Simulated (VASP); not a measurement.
Bulk Si (diamond), without surfaces or vacuum, strained biaxially in the (110) plane as in a film, normal axis and ions relaxed with LDA. Gaps from mBJ in VASP (PAW), over mesh and path in the film cell's folded zone.

```csv
strain (%),gap (eV)
-1,1.027
+0,1.159
```

Question: Take the slope on the side of compression and predict the gap at -2 %.

Answer: The slope is 0.132 eV per cent, which gives 1.159 + (0.132)(-2) = 0.89 eV. The run gave 0.83 eV, -0.06 eV from the line, so the dependence isn't linear over this range.

Runs of the series that failed, ran out of time, didn't relax or are held back are left out.

The compound is Si in the diamond structure.
